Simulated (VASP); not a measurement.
Energy against volume of VN (rock salt). Level of theory: RPBE GGA, VASP's PBE PAW potentials (set 64) (plane waves; VASP 6.6.1). Settings: 520 eV cut-off, 15×15×15 Γ-centred mesh, first-order Methfessel-Paxton smearing of 0.10 eV, potentials V_sv N.

```csv
V (Å³/atom),E (eV/atom)
8.642,-9.13145
8.909,-9.13957
9.176,-9.13281
9.443,-9.11338
```

**Question.** Fit these four points and predict the energy of the run at 8.374 Å³/atom.

**Answer.** A cubic in V^(−2/3), the third-order Birch-Murnaghan form, passes through the four points with V0 = 8.91 Å³/atom and B0 = 297 GPa, and gives -9.1058 eV/atom there. The run gave -9.1059 eV/atom, -0.1 meV/atom from the fit; all five points give B0 = 296 GPa.

The compound is VN in the rock salt structure, which distorts at low temperature. It was relaxed first. The run is not spin-polarised, so no magnetic state was tried.
